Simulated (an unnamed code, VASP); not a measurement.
## GaSi2As (GaAs/Si(110) interface): VASP beside the unnamed code

One calculation is typed for both programs; each brings its own data sets. How far apart do they land? Of the first pair: The structure shown is the start of the unnamed-code relaxation below; VASP solves that cell, so the two are compared at the walk's first step.

Method: plane waves, with VASP 6.6.1 beside it; PBE, in the unnamed code.

### Step 1. The starting structure

The cell holds 32 atoms: 8 Ga, 8 As and 16 Si. Cell: a = 3.840 Å, b = 5.431 Å, c = 32.367 Å, α = 90.0°, β = 90.0°, γ = 90.0°. The structure's axis is c.

### Step 2. The unnamed code: relaxation, PBE

The unnamed code runs on its default PAW (the set named soft_2) files.

The two programs are compared at the cell with which this relaxation starts, whose forces are those of its first step.

File input.yaml:

```yaml
crystal:
  lattice:
    - [3.8402969286, 0.0, 0.0]
    - [0.0, 5.431, 0.0]
    - [0.0, 0.0, 32.3674011156]
  atoms:
    - { symbol: Ga, position: [0.0, 0.007705008, 0.0] }
    - { symbol: As, position: [0.5, 0.742294992, 0.0] }
    - { symbol: Ga, position: [0.5, 0.507705008, 0.0650274002] }
    - { symbol: As, position: [0.0, 0.242294992, 0.0650274002] }
    - { symbol: Ga, position: [0.0, 0.007705008, 0.1300548005] }
    - { symbol: As, position: [0.5, 0.742294992, 0.1300548005] }
    - { symbol: Ga, position: [0.5, 0.507705008, 0.1950822007] }
    - { symbol: As, position: [0.0, 0.242294992, 0.1950822007] }
    - { symbol: Ga, position: [0.0, 0.007705008, 0.260109601] }
    - { symbol: As, position: [0.5, 0.742294992, 0.260109601] }
    - { symbol: Ga, position: [0.5, 0.507705008, 0.3251370012] }
    - { symbol: As, position: [0.0, 0.242294992, 0.3251370012] }
    - { symbol: Ga, position: [0.0, 0.007705008, 0.3901644015] }
    - { symbol: As, position: [0.5, 0.742294992, 0.3901644015] }
    - { symbol: Ga, position: [0.5, 0.507705008, 0.4551918017] }
    - { symbol: As, position: [0.0, 0.242294992, 0.4551918017] }
    - { symbol: Si, position: [0.0, 0.000719024, 0.5176918017] }
    - { symbol: Si, position: [0.5, 0.749280976, 0.5176918017] }
    - { symbol: Si, position: [0.5, 0.500719024, 0.5776644015] }
    - { symbol: Si, position: [0.0, 0.249280976, 0.5776644015] }
    - { symbol: Si, position: [0.0, 0.000719024, 0.6376370012] }
    - { symbol: Si, position: [0.5, 0.749280976, 0.6376370012] }
    - { symbol: Si, position: [0.5, 0.500719024, 0.697609601] }
    - { symbol: Si, position: [0.0, 0.249280976, 0.697609601] }
    - { symbol: Si, position: [0.0, 0.000719024, 0.7575822007] }
    - { symbol: Si, position: [0.5, 0.749280976, 0.7575822007] }
    - { symbol: Si, position: [0.5, 0.500719024, 0.8175548005] }
    - { symbol: Si, position: [0.0, 0.249280976, 0.8175548005] }
    - { symbol: Si, position: [0.0, 0.000719024, 0.8775274002] }
    - { symbol: Si, position: [0.5, 0.749280976, 0.8775274002] }
    - { symbol: Si, position: [0.5, 0.500719024, 0.9375] }
    - { symbol: Si, position: [0.0, 0.249280976, 0.9375] }
hamiltonian:
  xc: pbe
kpoints:
  mp_grid: { grid: [8, 6, 1] }
scf:
  occupations: { method: fermi_dirac, width: 0.01 }
  convergence: { dr2_threshold: 1.0e-09 }
output:
  eigenvalues: true
  write_potential: true
  write_density: true
  volumetric_format: npy
  elf: true
relax:
  cell: { fix: [a, b, alpha, beta, gamma] }
  f_tol: 0.01
  max_steps: 40
checkpoint:
  write: pbe.run
  compress: false
  write_wavefunctions: false
```

Run with:

```sh
dft run input.yaml --threads 4 --pin off --max-ram 8192MiB --backend cpu --events-out ev --progress --plain --runs-dir out
```

Numbers of over 12 decimals in the logs are rounded to 6 here.

The log of the run:

```text
Engine: dft, aarch64-unknown-linux-gnu
Pseudopotentials: kind: paw
Pseudopotential: Ga, paw, valence charge 13, recommended cutoff 420 eV (normal), Ga.paw
Pseudopotential: As, paw, valence charge 15, recommended cutoff 420 eV (normal), As.paw
Pseudopotential: Si, paw, valence charge 4, recommended cutoff 420 eV (normal), Si.paw
Functional definition: PBE
  parameter kappa = 0.804
  parameter beta = 0.066725
  exchange = pbe_x(kappa = kappa, mu = beta*pi^2/3)
  correlation = pbe_c(beta = beta)
Crystal: 32 atoms, lattice volume = 675.076 Å³
Basis set: ecut = 420 eV, 13211 PW (Γ), exchange–correlation on 54×80×450 points (8 copies of the dense FFT grid, shifted against one another)
Bands: 176, of which v1, the nominal top of the filled ones, is band 144 counted from 1 (143 counted from 0)
Symmetry: 4 space group operations
Space group: Pmn21 (ITA 31), of the structure as read, at distance tolerance 8.8e-5 Å
k-points: 20 of 48 (time reversal used)
Non-local potential: Ga, projectors of the file, l = 0: 2, l = 1: 2, l = 2: 3, l = 3: 1
Non-local potential: As, projectors of the file, l = 0: 2, l = 1: 2, l = 2: 3, l = 3: 1
Non-local potential: Si, projectors of the file, l = 0: 2, l = 1: 2, l = 2: 2
PAW form: soft (Blöchl's): semilocal exchange-correlation on the pseudo side does not see the compensation charge
PAW one-centre angular grid: Ga, 590 points (default); XC on 64 Gauss nodes
PAW one-centre angular grid: As, 590 points (default); XC on 64 Gauss nodes
PAW one-centre angular grid: Si, 110 points (default); XC on 64 Gauss nodes
Initial density: superposition of atomic densities (neutral atoms: chi_scale 0, normalization atom), corrected by the library's trained network
Initial wavefunctions: pseudopotential atomic-orbital guess
Functional: x = pbe(κ = 0.804, μ = 0.219515), c = pbe(β = 0.066725)
SCF iter   1: F=—  HF=-79290.404313 eV  |F-HF|=—  |Δ(HF+E_count)|=         —  Δρ=1.40e-3  dr2=2.52e-2  ethr=1.77e-3  ⟨swp⟩=6.0  Hψ=13446  notcnv=0  defer=143
preconditioner: auto → Resta (q_TF=auto, 2.367 Å⁻¹)  ε∞=4.0  [insulator: Δε(μ)=0.307 eV  Ē_g=11.889 eV  σ=0.010 eV  W_gap=1.00  n_scr=162 (ndim 8)  ℏωp=20.6 eV  f_vac=0.005  D(μ)=0.00/eV (n_scr^D=0)  ε∞_Penn≈4.0]
SCF iter   2: F=—  HF=-79290.393356 eV  |F-HF|=—  |Δ(HF+E_count)|=   1.10e-2  Δρ=8.25e-4  dr2=5.75e-3  ethr=8.74e-6  ⟨swp⟩=2.5  Hψ=6274  notcnv=0  defer=523
SCF iter   3: F=—  HF=-79290.394160 eV  |F-HF|=—  |Δ(HF+E_count)|=   8.04e-4  Δρ=4.26e-4  dr2=1.15e-3  ethr=2.00e-6  ⟨swp⟩=2.0  Hψ=5194  notcnv=0  defer=523
SCF iter   4: F=—  HF=-79290.393561 eV  |F-HF|=—  |Δ(HF+E_count)|=   5.99e-4  Δρ=1.21e-4  dr2=1.49e-4  ethr=3.99e-7  ⟨swp⟩=2.0  Hψ=5086  notcnv=0  defer=523
SCF iter   5: F=—  HF=-79290.393626 eV  |F-HF|=—  |Δ(HF+E_count)|=   6.43e-5  Δρ=3.43e-5  dr2=1.11e-5  ethr=5.17e-8  ⟨swp⟩=2.0  Hψ=5877  notcnv=0  defer=523
SCF iter   6: F=—  HF=-79290.393374 eV  |F-HF|=—  |Δ(HF+E_count)|=   2.52e-4  Δρ=1.47e-5  dr2=1.75e-6  ethr=3.86e-9  ⟨swp⟩=2.0  Hψ=5877  notcnv=0  defer=523
SCF iter   7: F=—  HF=-79290.393373 eV  |F-HF|=—  |Δ(HF+E_count)|=   6.62e-7  Δρ=5.78e-6  dr2=2.49e-7  ethr=6.07e-10  ⟨swp⟩=2.0  Hψ=5902  notcnv=0  defer=523
SCF iter   8: F=—  HF=-79290.393373 eV  |F-HF|=—  |Δ(HF+E_count)|=   2.77e-7  Δρ=2.25e-6  dr2=3.73e-8  ethr=8.64e-11  ⟨swp⟩=2.0  Hψ=5877  notcnv=0  defer=523
SCF iter   9: F=—  HF=-79290.393373 eV  |F-HF|=—  |Δ(HF+E_count)|=   4.48e-9  Δρ=6.59e-7  dr2=2.85e-9  ethr=1.29e-11  ⟨swp⟩=2.0  Hψ=5077  notcnv=0  defer=523
SCF iter  10: F=-79290.393373 eV  HF=-79290.393373 eV  |F-HF|=5.68e-10  |Δ(HF+E_count)|=   1.83e-9  Δρ=2.12e-7  dr2=3.89e-10  ethr=1.00e-12  ⟨swp⟩=13.7  Hψ=23650  notcnv=0
SCF 1 converged in 10 iterations: F = -79290.393373 eV  dr2 = 3.89e-10
  greatest PAW one-centre occupation: 0.999 electrons in one spin orbital (limit 2), on the As atom at site 15 (counted from 0), in its partial waves of l = 2
relax step   1: F+E_penalty+E_count = -79290.39337320 eV  Δ(F+E_penalty+E_count) = +0.000e0 eV  max|allowed force component| = 3.536e-1 eV/Å  Δτ_max = 0.0000 Å  P = +3.378 GPa  Ω = 675.076 Å³  fix = [a, b, alpha, beta, gamma]  reactions: a +6.059, b +4.337 GPa  (10 SCF iters, accepted)
Crystal: 32 atoms, lattice volume = 674.431 Å³
Basis set: ecut = 420 eV, 13183 PW (Γ), exchange–correlation on 54×80×450 points (8 copies of the dense FFT grid, shifted against one another)
Initial density: handed on by an earlier stage of this run
Initial wavefunctions: those handed on with the density
iter 1 solved again at ethr=1.58e-4 eV; its pass at ethr=3.10e-3 eV (dr2=4.55e-1 eV) is discarded
SCF iter   1: F=—  HF=-79290.546791 eV  |F-HF|=—  |Δ(HF+E_count)|=         —  Δρ=1.13e-2  dr2=4.62e-1  ethr=1.58e-4  ⟨swp⟩=4.2  Hψ=14187  notcnv=0
[...]
k-point 1: bands = [... 140 lower, 7.1978, 7.2425, 7.3345, 7.4293, 7.9927, 8.4463, 8.4966, 8.9366, ... 28 higher]
  k-point 2: bands = [... 140 lower, 6.7676, 6.7840, 6.8051, 6.8184, 8.1936, 8.7214, 8.8817, 9.0042, ... 28 higher]
  k-point 19: bands = [... 140 lower, 6.0834, 6.0834, 6.3208, 6.3208, 8.2649, 8.2649, 9.2951, 9.2951, ... 28 higher]
--- Relaxed structure (5 steps of the walk, 5 accepted, 1 SCFs on fresh bases) ---
  F+E_penalty+E_count = -79290.49024199 eV   max|allowed force component| = 7.146e-3 eV/Å   (the final SCF, on the basis selected at the relaxed cell)
  cell:  # Å, volume = 674.6499 Å³
    - [3.8402969286, 0, 0]
    - [0, 5.431, 0]
    - [0, 0, 32.346988]
  atoms:
    - { symbol: Ga, position: [9.745304420353857e-19, 0.00712083, -0.00208292] }
    - { symbol: As, position: [0.5, 0.734048, 0.000168326] }
    - { symbol: Ga, position: [0.5, 0.487425, 0.064720] }
    - { symbol: As, position: [0, 0.221499, 0.065044] }
    - { symbol: Ga, position: [0, -0.010862, 0.130241] }
    - { symbol: As, position: [0.5, 0.723504, 0.129744] }
    - { symbol: Ga, position: [0.5, 0.488719, 0.194821] }
    - { symbol: As, position: [0, 0.223254, 0.195273] }
    - { symbol: Ga, position: [-1.2218906547625426e-19, -0.011281, 0.260371] }
    - { symbol: As, position: [0.5, 0.723254, 0.259919] }
    - { symbol: Ga, position: [0.5, 0.489138, 0.324951] }
    - { symbol: As, position: [-1.456075909653365e-19, 0.223504, 0.325448] }
    - { symbol: Ga, position: [-1.4361243359533195e-19, -0.012575, 0.390471] }
    - { symbol: As, position: [0.5, 0.721499, 0.390148] }
    - { symbol: Ga, position: [0.5, 0.507121, 0.457275] }
    - { symbol: As, position: [0, 0.234048, 0.455023] }
    - { symbol: Si, position: [-3.842120695195762e-19, 0.00886646, 0.518513] }
    - { symbol: Si, position: [0.5, 0.762589, 0.518042] }
    - { symbol: Si, position: [0.5, 0.517946, 0.578118] }
    - { symbol: Si, position: [1.7848541862481742e-19, 0.268045, 0.577283] }
    - { symbol: Si, position: [1.8511242219003718e-19, 0.017432, 0.637241] }
    - { symbol: Si, position: [0.5, 0.766329, 0.637969] }
    - { symbol: Si, position: [0.5, 0.517722, 0.697906] }
    - { symbol: Si, position: [1.500595284617172e-19, 0.266363, 0.697289] }
    - { symbol: Si, position: [1.387932031410222e-19, 0.017722, 0.757286] }
    - { symbol: Si, position: [0.5, 0.766363, 0.757903] }
    - { symbol: Si, position: [0.5, 0.517432, 0.817950] }
    - { symbol: Si, position: [1.5532290954898257e-19, 0.266329, 0.817223] }
    - { symbol: Si, position: [2.120646703217499e-19, 0.017946, 0.877074] }
    - { symbol: Si, position: [0.5, 0.768045, 0.877909] }
    - { symbol: Si, position: [0.5, 0.508866, 0.936679] }
    - { symbol: Si, position: [1.639268348196473e-19, 0.262589, 0.937150] }
```

It took 13 min on 4 threads of Arm Neoverse V1, shared host; peak memory 3.4 GiB.

### Step 3. VASP: single point, PBE, start cell, pair 1

The same cell, functional, mesh and smearing now go to VASP, with its own data sets.

Lines of VASP's logs that name or quote its potential files are left out.

File INCAR:

```
SYSTEM = GaSi2As
PREC = Accurate
ENCUT = 400
EDIFF = 1E-06
NELM = 120
ISMEAR = -1
SIGMA = 0.01
LREAL = Auto
ALGO = Normal
GGA = PE
NBANDS = 128
LORBIT = 11
LWAVE = .FALSE.
LCHARG = .FALSE.
ISIF = 2
LASPH = .TRUE.
GGA_COMPAT = .FALSE.
EFERMI = MIDGAP
KPAR = 4
```

File POSCAR:

```
GaSi2As
1.0
    3.8402970000      0.0000000000      0.0000000000
    0.0000000000      5.4310000000      0.0000000000
    0.0000000000      0.0000000000     32.3674010000
Ga As Si
8 8 16
Direct
    0.0000000000      0.0077050267      0.0000000000
    0.4999998698      0.5077050267      0.0650274021
    0.0000000000      0.0077050267      0.1300548042
    0.4999998698      0.5077050267      0.1950822063
    0.0000000000      0.0077050267      0.2601096084
    0.4999998698      0.5077050267      0.3251370105
    0.0000000000      0.0077050267      0.3901644126
    0.4999998698      0.5077050267      0.4551918148
    0.4999998698      0.7422949733      0.0000000000
    0.0000000000      0.2422949733      0.0650274021
    0.4999998698      0.7422949733      0.1300548042
    0.0000000000      0.2422949733      0.1950822063
    0.4999998698      0.7422949733      0.2601096084
    0.0000000000      0.2422949733      0.3251370105
    0.4999998698      0.7422949733      0.3901644126
    0.0000000000      0.2422949733      0.4551918148
    0.0000000000      0.0007190204      0.5176917974
    0.4999998698      0.7492809796      0.5176917974
    0.4999998698      0.5007190204      0.5776643914
    0.0000000000      0.2492809796      0.5776643914
    0.0000000000      0.0007190204      0.6376370163
    0.4999998698      0.7492809796      0.6376370163
    0.4999998698      0.5007190204      0.6976096104
    0.0000000000      0.2492809796      0.6976096104
    0.0000000000      0.0007190204      0.7575822044
    0.4999998698      0.7492809796      0.7575822044
    0.4999998698      0.5007190204      0.8175547984
    0.0000000000      0.2492809796      0.8175547984
    0.0000000000      0.0007190204      0.8775273925
    0.4999998698      0.7492809796      0.8775273925
    0.4999998698      0.5007190204      0.9375000174
    0.0000000000      0.2492809796      0.9375000174
```

File KPOINTS:

```
Automatic mesh
0
Gamma
8 6 1
0 0 0
```

PAW data sets: Ga_d, As and Si (PBE family, release 64).

Run with:

```sh
mpirun -np 4 vasp_std
```

The log of the run:

```text
[banner, memory and clock lines left out]
running    4 mpi-ranks, on    1 nodes
[...]
LDA part: xc-table for (Slater+PW92), standard interpolation
 POSCAR, INCAR and KPOINTS ok, starting setup
[...]
entering main loop
       N       E                     dE             d eps       ncg     rms          rms(c)
DAV:   1     0.177050749413E+04    0.17705E+04   -0.69512E+04  5272   0.160E+03
DAV:   2     0.179067679642E+03   -0.15914E+04   -0.15310E+04  5872   0.442E+02
DAV:   3    -0.122600306990E+03   -0.30167E+03   -0.27844E+03  6184   0.161E+02
DAV:   4    -0.152895681551E+03   -0.30295E+02   -0.29634E+02  6792   0.481E+01
[...]
DAV:  15    -0.151534402690E+03   -0.78008E-05   -0.13092E-04  7048   0.705E-02    0.143E-02
DAV:  16    -0.151534406080E+03   -0.33897E-05   -0.38232E-05  5848   0.427E-02    0.499E-03
DAV:  17    -0.151534406556E+03   -0.47666E-06   -0.86849E-06  4400   0.268E-02
   1 F= -.15153441E+03 E0= -.15153441E+03  d E =-.130663E-07
```

From OUTCAR (step 3):

```text
  Total       25.3354887     18.1271551     -1.2273360      0.0000000      0.0000000      0.0000000
  in kB       60.1294766     43.0217220     -2.9128734      0.0000000      0.0000000      0.0000000
  external PRESSURE =      33.4127750 kB  Pullay stress =       0.0000000 kB

 POSITION                                       TOTAL-FORCE (eV/Angst)
 -----------------------------------------------------------------------------------
      0.00000      0.04185      0.00000         0.000000      0.362798     -0.274470
      1.92015      2.75735      2.10477         0.000000     -0.092508     -0.004190
      0.00000      0.04185      4.20954         0.000000      0.070044     -0.024306
      1.92015      2.75735      6.31430         0.000000     -0.007750      0.006140
      0.00000      0.04185      8.41907         0.000000     -0.007750     -0.006140
      1.92015      2.75735     10.52384         0.000000      0.070044      0.024306
      0.00000      0.04185     12.62861         0.000000     -0.092508      0.004190
      1.92015      2.75735     14.73338         0.000000      0.362798      0.274470
      1.92015      4.03140      0.00000         0.000000     -0.348732      0.019867
      0.00000      1.31590      2.10477         0.000000     -0.197476      0.119868
      1.92015      4.03140      4.20954         0.000000     -0.016610     -0.024458
      0.00000      1.31590      6.31430         0.000000     -0.023456      0.021195
      1.92015      4.03140      8.41907         0.000000     -0.023456     -0.021195
      0.00000      1.31590     10.52384         0.000000     -0.016610      0.024458
[...]
-----------------------------------------------------------------------------------
    total drift:                                0.001136      0.023689      0.000252

  FREE ENERGIE OF THE ION-ELECTRON SYSTEM (eV)
  ---------------------------------------------------
  free  energy   TOTEN  =      -151.5344065564 eV

  energy  without entropy=     -151.5344065433  energy(sigma->0) =     -151.53440655

[... 3 further parts left out ...]
[key lines of the parts left out:]
E-fermi :   5.3692
```

The run ends at a pressure of 3.34 GPa, with forces up to 0.45 eV/Å.

### Step 4. Side by side

Known differences besides the potentials themselves: the data sets hold 288 valence electrons in the unnamed code (on its default PAW (the set named soft_2) files) and 208 in VASP; the cutoff is 420 eV in the unnamed code and 400 eV in VASP (PREC = Accurate, projectors in real space). Total energies have different zeros and are not compared.

Forces on 9 of the 32 atoms, those with the largest forces and the largest differences (eV/Å; atoms numbered as in POSCAR):

```tsv
atom	unnamed code x, y, z	VASP x, y, z
Ga1	0.000, 0.353, -0.260	0.000, 0.363, -0.274
Ga8	0.000, 0.353, 0.260	0.000, 0.363, 0.274
As9	0.000, -0.354, 0.016	0.000, -0.349, 0.020
As10	0.000, -0.197, 0.120	0.000, -0.197, 0.120
As16	0.000, -0.354, -0.016	0.000, -0.349, -0.020
Si17	0.000, -0.146, 0.100	0.000, -0.163, 0.122
Si18	0.000, 0.219, -0.148	0.000, 0.221, -0.145
Si31	0.000, -0.146, -0.100	0.000, -0.163, -0.122
Si32	0.000, 0.219, 0.148	0.000, 0.221, 0.145
```

The forces differ by 4.9 meV/Å r.m.s., which is 4.5 % of the r.m.s. force of 0.109 eV/Å (both taken over all components).

### Step 5. The unnamed code: relaxation, PBE

This run makes the geometry at which the two programs are then compared.

The structure compared here is the end of the unnamed-code relaxation.

This is the run of step 2 again, met here at its other cell.

(Continued in part 2 of 2.)

[Lines on the potential files, build, host, timing and source positions are cut from VASP's logs without a mark.]

[Logs are printed without paths, hosts, clocks, repeated set-up lines and the standing remarks that a program may print on its own settings, such as how far it seeks lower states.]

[Hosts, paths, dates, database ids (printed as entryN), source tags and the programs' standing remarks are cut or masked in the printed files.]

[VASP runs that did not converge can be left out without a line of their own.]
